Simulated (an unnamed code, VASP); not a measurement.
# Ni (Ni strained to the junction's net): VASP beside the unnamed code, part 2 of 2

One calculation is typed for both programs; each brings its own data sets. How far apart do they land? The structure shown is the end of the unnamed-code relaxation below.

VASP 6.6.1 and the unnamed code.

So far: The structure; the unnamed code: relaxation, PBE.

### Step 3. VASP: single point, PBE

Level of this step: PBE, spin-polarised from a ferromagnetic start; plane waves and PAW (Ni) (VASP).

The same cell, functional, mesh and smearing now go to VASP, with its own data sets.

Lines of VASP's logs that name or quote its potential files are left out.

The input, INCAR:

```
SYSTEM = Ni
PREC = Accurate
ENCUT = 600
EDIFF = 1E-06
NELM = 200
ISMEAR = -1
SIGMA = 0.1
LREAL = .FALSE.
ALGO = Normal
GGA = PE
NBANDS = 30
ISPIN = 2
MAGMOM = 0.67 0.67 0.67 0.67
LASPH = .TRUE.
LMAXMIX = 4
LORBIT = 11
LWAVE = .FALSE.
LCHARG = .FALSE.
ISIF = 2
GGA_COMPAT = .FALSE.
KPAR = 2
```

The input, POSCAR:

```
Ni
1.0
    3.5200000000      0.0000000000      0.0000000000
    0.0000000000      3.5200000000      0.0000000000
    0.0000000000      0.0000000000      3.5212066662
Ni
4
Direct
    0.0000000000      0.0000000000      0.0000000000
    0.5000000000      0.5000000000      0.0000000000
    0.5000000000      0.0000000000      0.5000000000
    0.0000000000      0.5000000000      0.5000000000
```

The input, KPOINTS:

```
Automatic mesh
0
Gamma
10 10 9
0 0 0
```

Potentials, in the order of the species: Ni (PBE family, release 64).

Started as:

```sh
> mpirun -np 2 vasp_std
```

Numbers of over 12 decimals in the logs are rounded to 6 here.

Output:

```text
[banner, memory and clock lines left out]
running    2 mpi-ranks, on    1 nodes
 distrk:  each k-point on    1 cores,    2 groups
 distr:  one band on    1 cores,    1 groups

 POSCAR found type information on POSCAR Ni
 POSCAR found :  1 types and       4 ions
 LDA part: xc-table for (Slater+PW92), standard interpolation
 POSCAR, INCAR and KPOINTS ok, starting setup
 FFT: planning ... GRIDC
 FFT: planning ... GRID_SOFT
 FFT: planning ... GRID
 WAVECAR not read
 entering main loop
       N       E                     dE             d eps       ncg     rms          rms(c)
DAV:   1     0.270154318475E+03    0.27015E+03   -0.19276E+04 12976   0.210E+03
DAV:   2    -0.850295887766E+01   -0.27866E+03   -0.26536E+03 12618   0.356E+02
DAV:   3    -0.258068161943E+02   -0.17304E+02   -0.16565E+02 13620   0.116E+02
DAV:   4    -0.260942207952E+02   -0.28740E+00   -0.28704E+00 14504   0.153E+01
DAV:   5    -0.261037262216E+02   -0.95054E-02   -0.95047E-02 15632   0.218E+00    0.197E+01
DAV:   6    -0.233359038850E+02    0.27678E+01   -0.27252E+01 13914   0.809E+01    0.120E+01
DAV:   7    -0.220578162625E+02    0.12781E+01   -0.50913E+00 14016   0.336E+01    0.380E+00
DAV:   8    -0.220042886769E+02    0.53528E-01   -0.52276E-02 17274   0.224E+00    0.187E+00
DAV:   9    -0.219942339940E+02    0.10055E-01   -0.28048E-03 18774   0.543E-01    0.554E-01
DAV:  10    -0.219921023150E+02    0.21317E-02   -0.46044E-04 16838   0.226E-01    0.179E-01
DAV:  11    -0.219918370716E+02    0.26524E-03   -0.22312E-04 15982   0.171E-01    0.416E-02
DAV:  12    -0.219918402558E+02   -0.31842E-05   -0.29738E-05 15834   0.520E-02    0.230E-02
DAV:  13    -0.219918414660E+02   -0.12102E-05   -0.16120E-06  9602   0.124E-02    0.538E-03
DAV:  14    -0.219918411723E+02    0.29367E-06   -0.65918E-07  7750   0.752E-03
   1 F= -.21991841E+02 E0= -.21883037E+02  d E =-.217608E+00  mag=     2.4768
```

Hardware: 2 MPI ranks of Intel Xeon Platinum 8488C (Sapphire Rapids), shared host.

From OUTCAR (step 3):

```text
ion  position               nearest neighbor table
   1  0.000  0.000  0.000-   2 2.49   2 2.49   2 2.49   2 2.49   4 2.49   3 2.49   4 2.49   4 2.49
                             4 2.49   3 2.49   3 2.49   3 2.49
   2  0.500  0.500  0.000-   1 2.49   1 2.49   1 2.49   1 2.49   4 2.49   3 2.49   3 2.49   3 2.49
                             4 2.49   4 2.49   4 2.49   3 2.49
   3  0.500  0.000  0.500-   4 2.49   4 2.49   4 2.49   4 2.49   2 2.49   2 2.49   2 2.49   2 2.49
                             1 2.49   1 2.49   1 2.49   1 2.49
   4  0.000  0.500  0.500-   3 2.49   3 2.49   3 2.49   3 2.49   2 2.49   1 2.49   2 2.49   1 2.49
                             2 2.49   1 2.49   2 2.49   1 2.49

  LATTYP: Found a simple tetragonal cell.
 ALAT       =     3.5200000000
 C/A-ratio  =     1.0003428029

 Subroutine GETGRP returns: Found 16 space group operations
 (whereof 16 operations were pure point group operations)

The static configuration has the point symmetry D_4h.

 Found    105 irreducible k-points:

   k-points           NKPTS =    105   k-points in BZ     NKDIM =    105   number of bands    NBANDS=     30

   dimension x,y,z NGX =    28 NGY =   28 NGZ =   28
   dimension x,y,z NGXF=    56 NGYF=   56 NGZF=   56

   ENCUT  =  600.0 eV  44.10 Ry    6.64 a.u.   7.03  7.03  7.03*2*pi/ulx,y,z

   NELECT =      40.0000    total number of electrons

 k-points in reciprocal lattice and weights: Automatic mesh
   0.00000000  0.00000000  0.00000000       0.001
   0.10000000  0.00000000  0.00000000       0.004
   0.20000000  0.00000000  0.00000000       0.004
   0.30000000  0.00000000  0.00000000       0.004
   0.40000000  0.00000000  0.00000000       0.004
   0.50000000  0.00000000  0.00000000       0.002
   0.10000000  0.10000000  0.00000000       0.004
   0.20000000  0.10000000  0.00000000       0.009
   0.30000000  0.10000000  0.00000000       0.009
[...]
0.50000000  0.40000000  0.44444444       0.009
   0.50000000  0.50000000  0.44444444       0.002

 average (electrostatic) potential at core
       1 -82.0365       2 -82.0365       3 -82.0365       4 -82.0365

 E-fermi :   9.3276

 spin component 1
 k-point     1 :       0.0000    0.0000    0.0000
  band No.  band energies     occupation
    ...
     17       8.8791      0.98884
     18       8.8797      0.98878
     19       8.8797      0.98878
     20       8.8813      0.98860
     21       8.8813      0.98860
     22      11.7806      0.00000
     23      11.7885      0.00000
     24      11.7885      0.00000
     25      18.5289      0.00000
     26      18.5382      0.00000
    ...

 k-point     2 :       0.1000    0.0000    0.0000
  band No.  band energies     occupation
    ...
     17       8.7702      0.99622
     18       8.8145      0.99412
     19       8.8165      0.99400
     20       8.8793      0.98883
     21       8.8798      0.98877
     22      11.1214      0.00000
     23      12.1738      0.00000
     24      12.1813      0.00000
     25      18.5614      0.00000
     26      18.5706      0.00000
    ...

 k-point     3 :       0.2000    0.0000    0.0000
  band No.  band energies     occupation
    ...
     17       8.6340      0.99903
     18       8.6357      0.99901
     19       8.7187      0.99774
     20       8.8796      0.98879
     21       8.8800      0.98874
     22       9.7732      0.01147
     23      13.0939      0.00000
     24      13.1011      0.00000
     25      18.6635      0.00000
     26      18.6726      0.00000
    ...

 k-point     4 :       0.3000    0.0000    0.0000
  band No.  band energies     occupation
    ...
     18       8.3726      0.99993
     19       8.5020      0.99974
     20       8.6389      0.99898
     21       8.8799      0.98875
     22       8.8803      0.98871
     23      14.2703      0.00000
     24      14.2773      0.00000
     25      18.8464      0.00000
     26      18.8551      0.00000
     27      20.2287      0.00000
    ...

 k-point     5 :       0.4000    0.0000    0.0000
  band No.  band energies     occupation
    ...
     18       8.1178      0.99999
     19       8.3211      0.99996
     20       8.5391      0.99962
     21       8.8803      0.98871
     22       8.8804      0.98869
     23      15.6038      0.00000
     24      15.6109      0.00000
     25      18.6056      0.00000
     26      18.6130      0.00000
     27      19.1045      0.00000
    ...

 k-point     6 :       0.5000    0.0000    0.0000
  band No.  band energies     occupation
    ...
     18       8.0173      1.00000
     19       8.4296      0.99987
     20       8.4296      0.99987
     21       8.8805      0.98869
     22       8.8805      0.98869
     23      17.0561      0.00000
     24      17.0561      0.00000
     25      17.0633      0.00000
     26      17.0633      0.00000
     27      19.2862      0.00000
    ...

  Total       -0.0111619     -0.0111619     -0.0455743      0.0000000      0.0000000      0.0000000
  in kB       -0.4098939     -0.4098939     -1.6736098      0.0000000      0.0000000      0.0000000
  external PRESSURE =      -0.8311325 kB  Pullay stress =       0.0000000 kB

  energy-cutoff  :      600.00
  volume of cell :       43.63
      direct lattice vectors                 reciprocal lattice vectors
     3.520000000  0.000000000  0.000000000     0.284090909  0.000000000  0.000000000
     0.000000000  3.520000000  0.000000000     0.000000000  0.284090909  0.000000000
     0.000000000  0.000000000  3.521206666     0.000000000  0.000000000  0.283993555

 POSITION                                       TOTAL-FORCE (eV/Angst)
 -----------------------------------------------------------------------------------
      0.00000      0.00000      0.00000        -0.000000     -0.000000      0.000000
      1.76000      1.76000      0.00000         0.000000     -0.000000     -0.000000
      1.76000      0.00000      1.76060        -0.000000      0.000000      0.000000
      0.00000      1.76000      1.76060         0.000000      0.000000     -0.000000
 -----------------------------------------------------------------------------------
    total drift:                                0.000000      0.000000      0.000000

  FREE ENERGIE OF THE ION-ELECTRON SYSTEM (eV)
  ---------------------------------------------------
  free  energy   TOTEN  =       -21.9918411723 eV

  energy  without entropy=      -21.7742330952  energy(sigma->0) =      -21.88303713

 total charge
# of ion       s       p       d       tot
------------------------------------------
    1        0.496   0.496   8.313   9.305
    2        0.496   0.496   8.313   9.305
    3        0.496   0.496   8.313   9.305
    4        0.496   0.496   8.313   9.305
--------------------------------------------------
tot          1.986   1.982  33.253  37.221

 magnetization (x)
# of ion       s       p       d       tot
------------------------------------------
    1       -0.006  -0.024   0.660   0.631
    2       -0.006  -0.024   0.660   0.631
    3       -0.006  -0.024   0.660   0.631
    4       -0.006  -0.024   0.660   0.631
--------------------------------------------------
tot         -0.025  -0.094   2.641   2.522

[... 6 further parts left out ...]
```

The magnetic state follows from one typed start and may not be the lowest.

### Step 4. Comparison

Known differences besides the potentials themselves: VASP starts from the moments at which the unnamed code ended; the data sets hold 72 valence electrons in the unnamed code (on its default PAW (the set named soft_2) files) and 40 in VASP; the cutoff is 420 eV in the unnamed code and 600 eV in VASP; the unnamed code's pressure holds a Pulay correction, VASP's none; site moments are counted in spheres of each program's own size. Total energies have different zeros and are not compared.

Compared:

```csv
quantity,unnamed code,VASP,difference
pressure (GPa),0.06,-0.08,+0.15
total moment (μB),2.53,2.48,+0.06
moment on Ni1 (μB),0.67,0.63,+0.04
moment on Ni2 (μB),0.67,0.63,+0.04
moment on Ni3 (μB),0.67,0.63,+0.04
moment on Ni4 (μB),0.67,0.63,+0.04
```

### Step 5. Results

```
difference in total moment (single point, PBE) : 0.057 μB
```

What this shows: The difference in total moment is 0.057 μB (single point, PBE). The data sets hold unlike numbers of valence electrons (72 in the unnamed code and 40 in VASP), so part of the differences may come from the potentials. How closely two codes agree says nothing of how well the functional describes the real material.

[Lines on the potential files, build, host, timing and source positions are cut from VASP's logs without a mark.]

[Logs are printed without paths, hosts, clocks, repeated set-up lines and the standing remarks that a program may print on its own settings, such as how far it seeks lower states.]

[Hosts, paths, dates, database ids (printed as entryN), source tags and the programs' standing remarks are cut or masked in the printed files.]

[VASP runs that did not converge can be left out without a line of their own.]
